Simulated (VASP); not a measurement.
All values below come from PBE GGA, VASP's PBE PAW potentials (set 64) (plane waves; VASP).

Input for VASP

**INCAR**
```
SYSTEM = Mg3Sb2
PREC = Accurate; ENCUT = 400; LREAL = F
LASPH = T; NBANDS = 36
EDIFF = 1E-7; NELM = 100; ALGO = Normal
LMAXMIX = 4
ISMEAR = 0; SIGMA = 0.01
GGA = PE
LWAVE = F; LCHARG = F; NEDOS = 1001
LOPTICS = T; CSHIFT = 0.1
```

### KPOINTS
```
Automatic mesh
0
Gamma
13 13 7
```

### POSCAR
```
Mg3Sb2
4.5967840
  0.4999999571  -0.8660253649   0.0000000000
  0.4999999571   0.8660253649   0.0000000000
  0.0000000000   0.0000000000   1.5819206559
Mg Sb
3 2
Cartesian
  0.0000000000   0.0000000000   0.0000000000
  0.4999999571   0.2886756990   1.0005949066
  0.4999999571  -0.2886756990   0.5813257493
  0.4999999571   0.2886756990   0.3565263318
  0.4999999571  -0.2886756990   1.2253943241
```

POTCAR, in this order: Mg Sb (PBE.64 set). Program: vasp_std.

Q: What will the output report for the number of irreducible k-points (NKPTS), largest plane-wave count, number of space-group operations, FFT grid (NGX, NGY, NGZ)?

A: 
- number of irreducible k-points (NKPTS) = 126
- largest plane-wave count = 2439
- number of space-group operations = 12
- FFT grid (NGX, NGY, NGZ) = 30 × 30 × 48

The compound is Mg3Sb2 in the a-la2o3 structure. It was relaxed first.
